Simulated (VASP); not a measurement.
# Mo24F in VASP: single point with PBE

Aim: the single point of Mo24F with PBE.

Everything below comes from runs of VASP 6.6.1. Logs are shortened: lines on timing, memory, paths and dates and some standing lists are left out, and cuts for length are marked.

**1. The cell of the first run**

The cell holds a slab with vacuum, 25 atoms: a = 6.300 Å, b = 8.184 Å, c = 18.682 Å, α = 90.00°, β = 90.00°, γ = 54.74°.

**2. Single point, PBE**

INCAR

```
PREC = Accurate
ENCUT = 520
EDIFF = 1E-7
ISMEAR = -1
SIGMA = 0.1
LREAL = Auto
LASPH = T
NELM = 100
ALGO = Normal
ISIF = 2
LWAVE = F
LCHARG = F
GGA = PE
NBANDS = 190
```

KPOINTS

```
regular mesh
0
Gamma
  2 2 1
```

POSCAR

```
Mo24F
1.0
    6.3000000000      0.0000000000      0.0000000000
    4.7250000000      6.6821590000      0.0000000000
    0.0000000000      0.0000000000     18.6821590000
Mo F
24 1
Direct
   -0.2500000000      0.3333333000      0.0535270000
    0.2500000000      0.3333333000      0.0535270000
   -0.2500000000      0.6666667000      0.0535270000
    0.2500000000      0.6666667000      0.0535270000
   -0.2500000000      1.0000000000      0.0535270000
    0.2500000000      1.0000000000      0.0535270000
   -0.0000214104      0.0000361977      0.1673992381
    0.4999753355      0.0000206625      0.1681345233
    0.0003339345      0.3336730414      0.1679410404
    0.4998428921      0.3338302232      0.1680895960
   -0.0003336151      0.6663378022      0.1679221378
    0.5001648016      0.6662199642      0.1680886774
   -0.2493181929      0.3304374164      0.2904718994
    0.2463863439      0.3361437882      0.2907762905
   -0.2465183921      0.6639334501      0.2908000557
    0.2491098402      0.6696835813      0.2904370392
   -0.2478612406      0.9974372005      0.2897945667
    0.2475928462      1.0026942882      0.2897967843
   -0.0001984208     -0.0000342284      0.4044689888
    0.4997080182      0.0001940439      0.4023397780
    0.0111566133      0.3276395275      0.4091620750
    0.5099152758      0.3290841033      0.4024464849
   -0.0115005510      0.6722765504      0.4091456829
    0.4895323842      0.6710419376      0.4024321260
   -0.0015601083      0.5004178503      0.4971796344
```

Potentials or basis: VASP PAW PBE potentials, release 64 (Mo_sv, F).

Started as:

```sh
$ cat potpaw_PBE.64/Mo_sv/POTCAR potpaw_PBE.64/F/POTCAR > POTCAR
$ mpirun -np 1 vasp_std > vasp.out
```

OUTCAR:

```text
PREC = Accurate
   ENCUT = 520
   EDIFF = 1E-7
   ISMEAR = -1
   LREAL = Auto
   LASPH = T
   NELM = 100
   ISIF = 2
   GGA = PE

 ion  position               nearest neighbor table
   1  0.750  0.333  0.054-  10 2.66   9 2.66   5 2.73   6 2.73   4 2.73   3 2.73   7 3.08  12 3.09
                             2 3.15   2 3.15
   2  0.250  0.333  0.054-   9 2.65  10 2.66   6 2.73   5 2.73   3 2.73   4 2.73  11 3.09   8 3.09
                             1 3.15   1 3.15
   3  0.750  0.667  0.054-  11 2.65  12 2.66   5 2.73   6 2.73   2 2.73   1 2.73   9 3.09   8 3.09
                             4 3.15   4 3.15
   4  0.250  0.667  0.054-  12 2.66  11 2.66   6 2.73   5 2.73   1 2.73   2 2.73   7 3.08  10 3.09
                             3 3.15   3 3.15
   5  0.750  0.000  0.054-   7 2.65   8 2.66   1 2.73   3 2.73   4 2.73   2 2.73  11 3.09  10 3.09
                             6 3.15   6 3.15
   6  0.250  0.000  0.054-   7 2.65   8 2.66   2 2.73   4 2.73   3 2.73   1 2.73   9 3.09  12 3.09
                             5 3.15   5 3.15
   7  1.000  0.000  0.167-   6 2.65   5 2.65  10 2.73  12 2.73   9 2.73  11 2.73  18 2.78  17 2.78
                             1 3.08   4 3.08   8 3.15   8 3.15  16 3.19  13 3.19
   8  0.500  0.000  0.168-   6 2.66   5 2.66   9 2.73  11 2.73  12 2.73  10 2.73  17 2.77  18 2.77
                             2 3.09   3 3.09   7 3.15   7 3.15  14 3.21  15 3.21
   9  0.000  0.334  0.168-   2 2.65   1 2.66  11 2.72  12 2.73   8 2.73   7 2.73  14 2.78  13 2.79
[... 16 lines left out ...]
                            22 3.06  23 3.11  18 3.15  18 3.15  11 3.17  10 3.20
  18  0.248  0.003  0.290-  20 2.63  19 2.66  13 2.70  16 2.72  14 2.72  15 2.76   8 2.77   7 2.78
                            24 3.06  21 3.11  17 3.15  17 3.15   9 3.17  12 3.20
  19  1.000  1.000  0.404-  17 2.66  18 2.66  24 2.68  22 2.68  23 2.72  21 2.73  16 3.07  13 3.07
                            20 3.15  20 3.15
  20  0.500  0.000  0.402-  18 2.63  17 2.63  21 2.67  23 2.68  22 2.73  24 2.73  14 3.06  15 3.06
                            19 3.15  19 3.15
  21  0.011  0.328  0.409-  25 2.14  20 2.67  14 2.69  19 2.73  23 2.74  13 2.75  24 2.84  18 3.11
                            22 3.15  15 3.15  22 3.15
  22  0.510  0.329  0.402-  13 2.59  14 2.65  19 2.68  24 2.73  20 2.73  23 2.84  17 3.06  16 3.09
                            21 3.15  21 3.15
  23  0.988  0.672  0.409-  25 2.14  20 2.68  15 2.68  19 2.72  21 2.74  16 2.75  22 2.84  17 3.11
                            24 3.15  14 3.15  24 3.15
  24  0.490  0.671  0.402-  16 2.59  15 2.65  19 2.68  22 2.73  20 2.73  21 2.84  18 3.06  13 3.09
                            23 3.15  23 3.15
  25  0.998  0.500  0.497-  21 2.14  23 2.14

  LATTYP: Found a simple monoclinic cell.
 ALAT       =     6.3000000000
 B/A-ratio  =     2.9654220635
 C/A-ratio  =     1.0897247232
 COS(beta)  =    -0.2294157365

  Lattice vectors:

 A1 = (   6.3000000000,   0.0000000000,   0.0000000000)
 A2 = (   0.0000000000,   0.0000000000, -18.6821590000)
 A3 = (  -1.5750000000,   6.6821590000,   0.0000000000)

Analysis of symmetry for initial positions (statically):
=====================================================================
 Subroutine PRICEL returns:
 Original cell was already a primitive cell.

 Routine SETGRP: Setting up the symmetry group for a
 simple monoclinic supercell.

 Subroutine GETGRP returns: Found  1 space group operations
 (whereof  1 operations were pure point group operations)
 out of a pool of  4 trial point group operations.

The static configuration has the point symmetry C_1 .

Analysis of symmetry for dynamics (positions and initial velocities):
=====================================================================
 Subroutine PRICEL returns:
 Original cell was already a primitive cell.

 Routine SETGRP: Setting up the symmetry group for a
 simple monoclinic supercell.

 Subroutine GETGRP returns: Found  1 space group operations
 (whereof  1 operations were pure point group operations)
 out of a pool of  4 trial point group operations.

The dynamic configuration has the point symmetry C_1 .

 Subroutine INISYM returns: Found  1 space group operations
 (whereof  1 operations are pure point group operations),
 and found     1 'primitive' translations

----------------------------------------------------------------------------------------

                                     Primitive cell

  volume of cell :     786.4741

  direct lattice vectors                    reciprocal lattice vectors
     6.300000000  0.000000000  0.000000000     0.158730159 -0.112239173  0.000000000
     4.725000000  6.682159000  0.000000000     0.000000000  0.149652231  0.000000000
     0.000000000  0.000000000 18.682159000     0.000000000  0.000000000  0.053527004

  length of vectors
     6.300000000  8.183939999 18.682159000     0.194403949  0.149652231  0.053527004

  position of ions in fractional coordinates (direct lattice)
     0.750000000  0.333333300  0.053527000
     0.250000000  0.333333300  0.053527000
     0.750000000  0.666666700  0.053527000
     0.250000000  0.666666700  0.053527000
     0.750000000  0.000000000  0.053527000
     0.250000000  0.000000000  0.053527000
[... 17 lines left out ...]
     0.489532384  0.671041938  0.402432126
     0.998439892  0.500417850  0.497179634

  ion indices of the primitive-cell ions
   primitive index   ion index
                 1           1
                 2           2
                 3           3
                 4           4
                 5           5
                 6           6
[... 17 lines left out ...]
                24          24
                25          25

----------------------------------------------------------------------------------------

 KPOINTS: regular mesh

Automatic generation of k-mesh.
 Grid dimensions read from file:
 generate k-points for:    2    2    1

 Generating k-lattice:

  Cartesian coordinates                     Fractional coordinates (reciprocal lattice)
     0.079365079 -0.056119586  0.000000000     0.500000000 -0.000000000  0.000000000
     0.000000000  0.074826115  0.000000000     0.000000000  0.500000000  0.000000000
     0.000000000  0.000000000  0.053527004     0.000000000  0.000000000  1.000000000

  Length of vectors
     0.097201974  0.074826115  0.053527004

  Shift w.r.t. Gamma in fractional coordinates (k-lattice)
     0.000000000  0.000000000  0.000000000

 Subroutine IBZKPT returns following result:
 ===========================================

 Found      4 irreducible k-points:

 Following reciprocal coordinates:
            Coordinates               Weight
  0.000000  0.000000  0.000000      1.000000
  0.500000 -0.000000  0.000000      1.000000
  0.000000  0.500000  0.000000      1.000000
  0.500000  0.500000  0.000000      1.000000
   k-points           NKPTS =      4   k-points in BZ     NKDIM =      4   number of bands    NBANDS=    190
   number of dos      NEDOS =    301   number of ions     NIONS =     25
   total plane-waves  NPLWV = 430080
   dimension x,y,z NGX =    48 NGY =   64 NGZ =  140
   dimension x,y,z NGXF=    96 NGYF=  128 NGZF=  280
   ions per type =              24   1
   NGX,Y,Z   is equivalent  to a cutoff of  12.67, 13.00, 12.46 a.u.
   NGXF,Y,Z  is equivalent  to a cutoff of  25.33, 26.00, 24.92 a.u.
 SYSTEM =  unknown system
   PREC   = accura    normal or accurate (medium, high low for compatibility)
   ISTART =      0    job   : 0-new  1-cont  2-samecut
   ICHARG =      2    charge: 1-file 2-atom 10-const
   ISPIN  =      1    spin polarized calculation?
   LNONCOLLINEAR =      F non collinear calculations
   LSORBIT =      F    spin-orbit coupling
   LASPH  =      T    aspherical Exc in radial PAW
   ENCUT  =  520.0 eV  38.22 Ry    6.18 a.u.  11.71 15.22 34.74*2*pi/ulx,y,z
   NELM   =    100;   NELMIN=  2; NELMDL= -5     # of ELM steps
   EDIFF  = 0.1E-06   stopping-criterion for ELM
   LREAL  =      T    real-space projection
   EDIFFG = 0.1E-05   stopping-criterion for IOM
   NSW    =      0    number of steps for IOM
   IBRION =     -1    ionic relax: 0-MD 1-quasi-New 2-CG
   NFREE  =      0    steps in history (QN), initial steepest desc. (CG)
   ISIF   =      2    stress and relaxation
   ISYM   =      2    0-nonsym 1-usesym 2-fastsym
   POTIM  = 0.5000    time-step for ionic-motion
   TEBEG  =    0.0;   TEEND  =   0.0 temperature during run
   PSTRESS=    0.0 pullay stress
   NELECT =     343.0000    total number of electrons
   NUPDOWN=      -1.0000    fix difference up-down
   EMIN   =  10.00;   EMAX   =-10.00  energy-range for DOS
   EFERMI =   0.00;   METHOD = LEGACY
   ISMEAR =    -1;   SIGMA  =   0.10  broadening in eV -4-tet -1-fermi 0-gaus
   EFERMI_NEDOS =   21; number of points for ismear=-14 and -15
   IALGO  =     38    algorithm
   IMIX   =      4    mixing-type and parameters
     AMIX     =   0.40;   BMIX     =  1.00
     AMIX_MAG =   1.60;   BMIX_MAG =  1.00
  volume/ion in A,a.u.               =      31.46       212.30
  Fermi-wavevector in a.u.,A,eV,Ry     =   1.241494  2.346084 20.970770  1.541308
  Thomas-Fermi vector in A             =   2.375890
   LORBIT       =      0    0 simple, 1 ext, 2 COOP (PROOUT), +10 PAW based schemes
   GGA     = PE    functional components
   LHFCALC =     F    Hartree Fock is set to
   AEXX    =    0.0000 exact exchange contribution
   IVDW    =     0    specifies the selected vdW correction
   LEPSILON=     F    determine dielectric tensor
   LRPA    =     F    only Hartree local field effects (RPA)
 non-spin polarized calculation
  energy-cutoff  :      520.00
  volume of cell :      786.47
 maximum number of plane-waves:     21218
 NGX is ok and might be reduce to    48
   NGX = 23   NGY = 31   NGZ = 69

 number of electron     343.0000013 magnetization

 Free energy of the ion-electron system (eV)
  ---------------------------------------------------
  ext. energy  EPLUGINS =         0.00000000
  ---------------------------------------------------
  free energy    TOTEN  =      -254.50743101 eV

  energy without entropy =     -253.86713556  energy(sigma->0) =     -254.18728329

 E-fermi :   3.7934     XC(G=0):  -7.5232

 val. band max:        3.7808853924   @ k =   0.5000  -0.0000   0.0000
 cond. band min:       3.7995376708   @ k =   0.0000   0.0000   0.0000
 fundamental gap:      0.0186522784
 Fermi energy:         3.7934100198

 k-point     1 :       0.0000    0.0000    0.0000
  band No.  band energies     occupation
      1     -57.5368      2.00000
      2     -57.4472      2.00000
      3     -57.3544      2.00000
      4     -57.3478      2.00000
      5     -57.3372      2.00000
      6     -57.3281      2.00000
[... 175 lines left out ...]
    182       4.8619      0.00005
    183       4.8977      0.00003

 k-point     2 :       0.5000   -0.0000    0.0000
  band No.  band energies     occupation
      1     -57.4503      2.00000
      2     -57.4386      2.00000
      3     -57.4038      2.00000
      4     -57.3973      2.00000
      5     -57.3864      2.00000
      6     -57.3665      2.00000
[... 175 lines left out ...]
    182       4.7516      0.00014
    183       4.8002      0.00008

 k-point     3 :       0.0000    0.5000    0.0000
  band No.  band energies     occupation
      1     -57.4779      2.00000
      2     -57.4707      2.00000
      3     -57.3928      2.00000
      4     -57.3911      2.00000
      5     -57.3369      2.00000
      6     -57.3315      2.00000
[... 175 lines left out ...]
    182       4.2617      0.01834
    183       4.2931      0.01343

 k-point     4 :       0.5000    0.5000    0.0000
  band No.  band energies     occupation
      1     -57.4741      2.00000
      2     -57.4610      2.00000
      3     -57.4054      2.00000
      4     -57.3863      2.00000
      5     -57.3542      2.00000
      6     -57.3531      2.00000
[... 175 lines left out ...]
    182       4.3543      0.00731
    183       4.4517      0.00276
 [bands above 183 left out]

------------------------ aborting loop because EDIFF is reached ----------------------------------------

  FORCE on cell =-STRESS in cart. coord.  units (eV):
  Direction    XX          YY          ZZ          XY          YZ          ZX
  --------------------------------------------------------------------------------------
  -------------------------------------------------------------------------------------
  Total      -13.2136551    -11.9415713      0.9619246     -4.2557927     -0.0056876      0.0361494
  in kB      -26.9183931    -24.3269487      1.9595990     -8.6697510     -0.0115865      0.0736422
  external PRESSURE =     -16.4285810 kB  Pullay stress =       0.0000000 kB

 VOLUME and BASIS-vectors are now :
 -----------------------------------------------------------------------------
  energy-cutoff  :      520.00
  volume of cell :      786.47
      direct lattice vectors                 reciprocal lattice vectors
     6.300000000  0.000000000  0.000000000     0.158730159 -0.112239173  0.000000000
     4.725000000  6.682159000  0.000000000     0.000000000  0.149652231  0.000000000
     0.000000000  0.000000000 18.682159000     0.000000000  0.000000000  0.053527004

 POSITION                                       TOTAL-FORCE (eV/Angst)
 -----------------------------------------------------------------------------------
      6.30000      2.22739      1.00000         0.021238      0.072420     -0.037577
      3.15000      2.22739      1.00000        -0.018703      0.057744     -0.039170
      7.87500      4.45477      1.00000         0.019348     -0.056249     -0.040706
      4.72500      4.45477      1.00000        -0.021866     -0.070798     -0.038079
      4.72500      0.00000      1.00000         0.051148      0.047848     -0.004869
      1.57500      0.00000      1.00000        -0.051515     -0.047977     -0.004308
[... 17 lines left out ...]
      6.25473      4.48401      7.51830         0.007420     -0.023166      0.038266
      8.65465      3.34387      9.28839         0.004333     -0.002041      0.075265
 -----------------------------------------------------------------------------------
    total drift:                                0.001603     -0.000888      0.001271

  FREE ENERGIE OF THE ION-ELECTRON SYSTEM (eV)
  ---------------------------------------------------
  free  energy   TOTEN  =      -254.5074310144 eV

  energy  without entropy=     -253.8671355604  energy(sigma->0) =     -254.18728329
```

Wall time 32 min (1 thread of AMD EPYC 7R13 (Zen 3), shared host); peak memory 1 GiB.

Results:

* Free energy: -254.5074 eV
* Largest force: 0.084 eV/Å
* Band gap on the k mesh: zero (an odd number of electrons rules out a gap without spin polarisation)

Forces on the atoms (eV/Å):
```
Mo   0.021  0.072 -0.038
Mo  -0.019  0.058 -0.039
Mo   0.019 -0.056 -0.041
Mo  -0.022 -0.071 -0.038
Mo   0.051  0.048 -0.005
Mo  -0.052 -0.048 -0.004
Mo  -0.001 -0.001  0.000
Mo   0.001  0.000 -0.001
Mo   0.002  0.007  0.005
Mo  -0.001  0.000  0.003
Mo  -0.004 -0.004  0.007
Mo  -0.002 -0.001  0.006
Mo   0.004  0.010 -0.014
Mo  -0.009  0.003  0.001
Mo   0.005 -0.003 -0.002
Mo  -0.003 -0.013 -0.008
Mo   0.001 -0.001 -0.005
Mo  -0.001 -0.004 -0.007
Mo   0.004  0.001  0.039
Mo  -0.002 -0.004  0.028
Mo  -0.021 -0.002 -0.020
Mo  -0.003  0.027  0.036
Mo   0.020  0.006 -0.018
Mo   0.007 -0.023  0.038
F    0.004 -0.002  0.075
```

Levels at points of the mesh, in eV from the Fermi level:
```csv
k point,band 168,band 169,band 170,band 171,band 172,band 173,band 174,band 175
"(0.00, 0.00, 0.00)",0.01,0.13,0.18,0.25,0.33,0.39,0.42,0.47
"(0.50, 0.00, 0.00)",-0.69,-0.01,0.08,0.22,0.26,0.33,0.41,0.49
"(0.00, 0.50, 0.00)",-0.49,-0.41,-0.31,-0.25,-0.24,-0.22,-0.12,-0.10
"(0.50, 0.50, 0.00)",-0.82,-0.73,-0.70,-0.70,-0.48,-0.27,-0.20,0.15
```

Caveat: the k points lie up to 0.51 Å⁻¹ apart, too coarse for converged energies and pressures of a metal; an odd number of electrons without spin polarisation forces a metal; a magnetic or distorted state may lie lower.
